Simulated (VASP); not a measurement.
Input:

```xyz
3
Lattice="3.0628 0.0000 0.0000 -1.5314 2.6524 0.0000 0.0000 0.0000 3.5209" Properties=species:S:1:pos:R:3 pbc="T T T"
Mg     0.0034    -0.0019     0.0266
B      1.5275     0.8786     1.7218
B      0.0005     1.7758     1.7725
```

All values below come from PBE GGA, VASP's PBE PAW potentials (set 64) (plane waves; VASP). Settings: 400 eV cut-off, 11×11×8 Γ-centred mesh, Fermi-Dirac smearing of 0.10 eV, potentials Mg B.

At this cut-off the stress carries a Pulay error, which pulls relaxed volumes low.

Task: Give the force on each atom (eV/Å).

Result: 
```csv
atom,Fx,Fy,Fz
Mg1,-0.025,0.013,-0.276
B2,0.040,0.084,0.618
B3,-0.015,-0.097,-0.342
```

Task: Give the stress tensor in GPa (positive for a compressed cell).

Result: 
```
 1.66  -0.08   0.03
-0.08   2.24   0.00
 0.03   0.00   0.42
```
The pressure is its mean diagonal, 1.44 GPa.

The structure comes from a computed database's MgB2 entry; how it stands against other phases isn't given here. The cell was not relaxed at this level, atoms are displaced from their ideal sites.
